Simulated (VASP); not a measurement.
These are PBE GGA, VASP's PBE PAW potentials (set 64) (plane waves; VASP) values and carry that method's errors.

Input for VASP

File POSCAR:
```
AlN
1.0
  0.0000000000   2.2493000000   2.1638720000
  2.2239040000   0.0000000000   2.1638720000
  2.2239040000   2.2493000000   0.0000000000
Al N
1 1
Cart
  0.0000000000   0.0000000000   0.0000000000
  1.1423616633   1.1246500000   1.0819360000
```

**INCAR**
```
# general
SYSTEM = AlN
PREC   = Accurate
ENCUT  = 520
LREAL  = .FALSE.   # projection in real space or not
LASPH  = .TRUE.

# electronic loop
EDIFF  = 1E-6   # SCF stop (eV)
NELM   = 100   # most electronic steps
ALGO   = Normal   # blocked Davidson

# smearing
ISMEAR = 0
SIGMA  = 0.05   # width (eV)

# functional
GGA    = PE   # PBE

# ions
ISIF   = 2   # forces and stress, cell fixed

# output
LWAVE  = .FALSE.
LCHARG = .FALSE.
```

### KPOINTS
```
K-points
0
Gamma
 9 9 9
```

POTCAR, in this order: Al N (PBE.64 set). Program: vasp_std.

The resulting files:

### OSZICAR
```
       N       E                     dE             d eps       ncg     rms          rms(c)
DAV:   1     0.112068113553E+02    0.11207E+02   -0.40903E+03  3440   0.834E+02
DAV:   2    -0.165679850666E+02   -0.27775E+02   -0.26373E+02  4336   0.142E+02
DAV:   3    -0.171412334047E+02   -0.57325E+00   -0.57325E+00  3832   0.266E+01
DAV:   4    -0.171431902794E+02   -0.19569E-02   -0.19569E-02  5112   0.145E+00
DAV:   5    -0.171431935730E+02   -0.32936E-05   -0.32936E-05  3824   0.448E-02    0.845E+00
DAV:   6    -0.148451234272E+02    0.22981E+01   -0.13694E+01  3584   0.235E+01    0.289E+00
DAV:   7    -0.148377161977E+02    0.74072E-02   -0.96657E-02  3408   0.333E+00    0.196E+00
DAV:   8    -0.148316921723E+02    0.60240E-02   -0.19663E-02  3688   0.194E+00    0.415E-01
DAV:   9    -0.148313450461E+02    0.34713E-03   -0.92678E-04  4904   0.245E-01    0.207E-01
DAV:  10    -0.148314570470E+02   -0.11200E-03   -0.29699E-04  3544   0.147E-01    0.339E-02
DAV:  11    -0.148314550775E+02    0.19694E-05   -0.82503E-06  4088   0.239E-02    0.139E-02
DAV:  12    -0.148314553031E+02   -0.22554E-06   -0.93819E-07  2832   0.971E-03
   1 F= -.14831455E+02 E0= -.14831455E+02  d E =-.109784E-17
```

File OUTCAR:
```
------------------------ aborting loop because EDIFF is reached ----------------------------------------
  FORCE on cell =-STRESS in cart. coord.  units (eV):
  Direction    XX          YY          ZZ          XY          YZ          ZX
  --------------------------------------------------------------------------------------
  Total       -0.4686176     -0.6967578     -0.0249000      0.0000000     -0.2206032      0.0000000
  in kB      -34.6820050    -51.5664772     -1.8428303      0.0000000    -16.3266618      0.0000000
  external PRESSURE =     -29.3637708 kB  Pullay stress =       0.0000000 kB
  volume of cell :       21.65
      direct lattice vectors                 reciprocal lattice vectors
     0.000000000  2.249300000  2.163872000    -0.224829849  0.222291380  0.231067272
     2.223904000  0.000000000  2.163872000     0.224829849 -0.222291380  0.231067272
     2.223904000  2.249300000  0.000000000     0.224829849  0.222291380 -0.231067272
  FREE ENERGIE OF THE ION-ELECTRON SYSTEM (eV)
  ---------------------------------------------------
  free  energy   TOTEN  =       -14.8314553031 eV

  energy  without entropy=      -14.8314553031  energy(sigma->0) =      -14.83145530
```
(Selected blocks of OUTCAR.)

The compound is AlN in the zinc blende structure, a metastable form; wurtzite is the usual one. The cell was not relaxed at this level, atoms are displaced from their ideal sites.
